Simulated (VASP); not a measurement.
Data:

```
CELL_PARAMETERS angstrom
      0.00000     3.36018     3.36018
      3.36018     0.00000     3.36018
      3.36018     3.36018     0.00000
ATOMIC_POSITIONS crystal
  Ta 0.00000 0.00000 0.00000
  Al 0.25000 0.25000 0.25000
```

Calculation: PBEsol GGA, VASP's PBE PAW potentials (set 64) (plane waves; VASP 6.6.1). Numerical set-up: 400 eV cut-off, 9×9×9 Γ-centred mesh, first-order Methfessel-Paxton smearing of 0.10 eV, potentials Ta_pv Al.

Energy and stress use the plane-wave basis of the starting cell.

The ions, cell shape and volume are relaxed. Give the cell that the relaxation ends in.

```
CELL_PARAMETERS angstrom
      0.00000     2.96100     2.96100
      2.96100     0.00000     2.96100
      2.96100     2.96100     0.00000
ATOMIC_POSITIONS crystal
  Ta 0.00000 0.00000 0.00000
  Al 0.25000 0.25000 0.25000
```
Space group F-43m (216), at a tolerance of 0.03 Å.

How do energy and volume change from the first to the last step?

The energy (σ→0) changes by -559.9 meV/atom and the volume by -31.6 %, in 3 ionic steps.

The structure was generated: TaAl was put into the zinc blende type (F-43m), which need not be its known phase. This run relaxes it. Symmetry was kept, so distortions that lower it aren't found.
